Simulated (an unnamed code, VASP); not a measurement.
# Ti9Al44O84 (glassy 29TiO2-71Al2O3 (mol %)): VASP beside the unnamed code, part 2 of 2

One calculation is typed for both programs; each brings its own data sets. How far apart do they land? Of the first pair: The structure shown is the start of the unnamed-code relaxation below; VASP solves that cell, so the two are compared at the walk's first step.

VASP 6.6.1 and the unnamed code.

So far. Step 3 (VASP: single point, PBE, start cell, pair 1): The run ends at a pressure of 23.22 GPa, with forces up to 2.0 eV/Å.

## Step 4: Differences

Known differences besides the potentials themselves: fixed occupations in the unnamed code, narrow Gaussian smearing in VASP; the cutoff is 420 eV in the unnamed code and 520 eV in VASP (PREC = Accurate, projectors in real space). Total energies have different zeros and are not compared.

Forces on 8 of the 137 atoms, those with the largest forces and the largest differences (eV/Å; atoms numbered as in POSCAR):

```csv
atom,"unnamed code x, y, z","VASP x, y, z"
Ti3,"0.463, 0.401, -1.290","0.506, 0.462, -1.391"
Ti7,"-0.162, -0.234, 1.115","-0.170, -0.265, 1.253"
O69,"-0.392, -0.800, -1.627","-0.398, -0.804, -1.779"
O77,"0.206, 0.571, 1.224","0.228, 0.558, 1.331"
O89,"-0.009, -1.448, 0.937","-0.035, -1.533, 1.043"
O124,"-1.392, -0.086, 0.333","-1.499, -0.035, 0.367"
O136,"0.761, 0.264, 1.190","0.759, 0.257, 1.279"
O137,"1.379, -0.230, -0.633","1.411, -0.214, -0.662"
```

The forces differ by 27 meV/Å r.m.s., which is 6.0 % of the r.m.s. force of 0.454 eV/Å (both taken over all components).

## Step 5: unnamed code: relaxation, PBE

This run makes the geometry at which the two programs are then compared.

The structure compared here is the end of the unnamed-code relaxation.

This is the run of step 2 again, met here at its other cell.

## Step 6: VASP: single point, PBE, relaxed atoms in a fixed cell, pair 2

The same cell, functional and mesh now go to VASP, with its own data sets.

INCAR

```
SYSTEM = Ti9Al44O84
PREC = Accurate
ENCUT = 600
EDIFF = 1E-06
NELM = 120
ISMEAR = 0
SIGMA = 0.01
LREAL = Auto
ALGO = Normal
GGA = PE
NBANDS = 467
LASPH = .TRUE.
LORBIT = 11
LWAVE = .FALSE.
LCHARG = .FALSE.
ISIF = 2
GGA_COMPAT = .FALSE.
EFERMI = MIDGAP
```

POSCAR

```
Ti9Al44O84
1.0
   11.3913700000      0.0399300000      0.0552100000
    0.0399300000     11.2054300000      0.1971700000
    0.0552100000      0.1971700000     11.1037700000
Ti Al O
9 44 84
Direct
    0.3611100000      0.7505900000      0.8300000000
    0.0857800000      0.9055700000      0.3861100000
    0.4084000000      0.2200600000      0.3975300000
    0.8102400000      0.5699800000      0.2300200000
    0.0094200000      0.5028400000      0.6260700000
    0.0092100000      0.8258900000      0.8980800000
    0.5906200000      0.2363700000      0.9893600000
    0.4242700000      0.7862700000      0.3623000000
    0.3653200000      0.3867400000      0.6570000000
    0.3418300000      0.9796100000      0.9797400000
    0.8528400000      0.2919400000      0.3000800000
    0.9743700000      0.4855600000      0.0893400000
    0.8706700000      0.2359200000      0.0433600000
    0.7121700000      0.8211800000      0.2786400000
    0.3863700000      0.9938100000      0.2125600000
    0.1077900000      0.2986900000      0.7529700000
    0.0689000000      0.7308400000      0.1674400000
    0.1401800000      0.3472700000      0.0325200000
    0.8366600000      0.7098000000      0.7210600000
    0.5903300000      0.8925500000      0.7345500000
    0.3556300000      0.2713200000      0.1463800000
    0.2433200000      0.5236400000      0.1878200000
    0.8507000000      0.8981400000      0.5218900000
    0.7664500000      0.0573000000      0.6636200000
    0.1000300000      0.7829900000      0.6653900000
    0.6994000000      0.0999500000      0.1816900000
    0.3366500000      0.2280100000      0.8633600000
    0.4015300000      0.4645800000      0.9455000000
    0.9754300000      0.1226000000      0.3997600000
    0.5434300000      0.6224800000      0.2063000000
[... 101 atom lines left out ...]
    0.9821300000      0.3394800000      0.0273600000
    0.6999500000      0.3470600000      0.3453600000
    0.7585800000      0.7946300000      0.4316100000
    0.7334000000      0.3243400000      0.0297600000
    0.7845900000      0.5637600000      0.3862700000
    0.9254700000      0.7906800000      0.6209100000
```

KPOINTS

```
Automatic mesh
0
Gamma
1 1 1
0 0 0
```

The projector-augmented-wave data sets are Ti_sv, Al and O (PBE family, release 64).

On the command line:

```bash
> export OMP_NUM_THREADS=3
> mpirun -np 1 vasp_gam
```

Numbers of over 12 decimals in the logs are rounded to 6 here.

Output:

```text
[... set-up lines as in an earlier step ...]
 entering main loop
       N       E                     dE             d eps       ncg     rms          rms(c)
DAV:   1     0.100219447386E+05    0.10022E+05   -0.46117E+05   934   0.190E+03
DAV:   2     0.283467777462E+03   -0.97385E+04   -0.91028E+04  1078   0.493E+02
DAV:   3    -0.113295577244E+04   -0.14164E+04   -0.13882E+04  1030   0.198E+02
DAV:   4    -0.122607805013E+04   -0.93122E+02   -0.92568E+02  1260   0.519E+01
[...]
DAV:  18    -0.103857130749E+04   -0.23871E-05   -0.49785E-05  1308   0.185E-02    0.145E-02
DAV:  19    -0.103857130600E+04    0.14853E-05   -0.14446E-05  1172   0.104E-02    0.620E-03
DAV:  20    -0.103857130593E+04    0.74866E-07   -0.46612E-06  1028   0.529E-03
   1 F= -.10385713E+04 E0= -.10385713E+04  d E =0.000000E+00
```

Hardware: 1 × NVIDIA H100 80GB HBM3 (shared with other runs) with 1 MPI rank × 3 threads of AMD EPYC 7R13 (Zen 3), shared host.

From OUTCAR (step 6):

```text
  Total       77.1188941    123.8888143     76.5460248      5.4046904     -8.1548420    -22.9610029
  in kB       87.2062838    140.0938539     86.5584813      6.1116407     -9.2215205    -25.9643730
  external PRESSURE =     104.6195397 kB  Pullay stress =       0.0000000 kB

  FREE ENERGIE OF THE ION-ELECTRON SYSTEM (eV)
  ---------------------------------------------------
  free  energy   TOTEN  =     -1038.5713059252 eV

  energy  without entropy=    -1038.5713059252  energy(sigma->0) =    -1038.57130593

[... 1 part as in an earlier step ...]

[... 2 further parts left out ...]
[key lines of the parts left out:]
E-fermi :   6.1580
```

The run ends at a pressure of 10.46 GPa, with forces up to 0.12 eV/Å.

## Step 7: Differences

What differs besides the data sets and the points named for the pairs above, as far as they apply: the cutoff is 420 eV in the unnamed code and 600 eV in VASP (PREC = Accurate, projectors in real space). Total energies have different zeros and are not compared.

The two programs side by side:

```csv
quantity,unnamed code,VASP,difference
pressure (GPa),10.60,10.46,+0.14
gap on the k mesh (eV),2.233,2.201,+0.031
```

Forces on 7 of the 137 atoms, those with the largest forces and the largest differences (eV/Å; atoms numbered as in POSCAR):

```csv
atom,"unnamed code x, y, z","VASP x, y, z"
Ti7,"-0.005, -0.006, -0.004","-0.020, -0.028, 0.101"
O69,"-0.004, 0.007, 0.005","0.001, -0.003, -0.121"
O85,"0.001, -0.001, -0.004","-0.063, 0.015, -0.082"
O89,"0.003, 0.004, -0.009","-0.024, -0.068, 0.070"
O124,"-0.003, 0.002, -0.002","-0.087, 0.037, 0.035"
O126,"0.006, -0.003, 0.003","0.004, -0.088, -0.040"
O136,"0.000, 0.001, -0.004","-0.020, -0.004, 0.098"
```

The forces differ by 23 meV/Å r.m.s., where the r.m.s. force is 0.005 eV/Å in the unnamed code and 0.023 eV/Å in VASP: the atoms lie near their places of rest in the unnamed code, so a percentage would say little (all taken over all components). A gap on the mesh is an upper bound, since the band edges may lie between its points.

## Step 8: What came out

```yaml
r_m_s_force_difference_single_point_pbe_start_cell_pair_1: 6.0 % of the r.m.s. force
r_m_s_force_difference_single_point_pbe_relaxed_atoms_in_a_fixed_cell_pair_2: 23 meV/Å
```

**Reading.** The r.m.s. force difference is 6.0 % of the r.m.s. force (single point, PBE, start cell, pair 1), beyond the 3 % picked in this series as the mark of a large difference. What causes the difference of the single point, PBE, start cell, pair 1 pair stays open here. What causes the difference of the single point, PBE, relaxed atoms in a fixed cell, pair 2 pair stays open here. How closely two codes agree says nothing of how well the functional describes the real material.

[Lines on the potential files, build, host, timing and source positions are cut from VASP's logs without a mark.]

[Logs are printed without paths, hosts, clocks, repeated set-up lines and the standing remarks that a program may print on its own settings, such as how far it seeks lower states.]

[Hosts, paths, dates, database ids (printed as entryN), source tags and the programs' standing remarks are cut or masked in the printed files.]

[VASP runs that did not converge can be left out without a line of their own.]
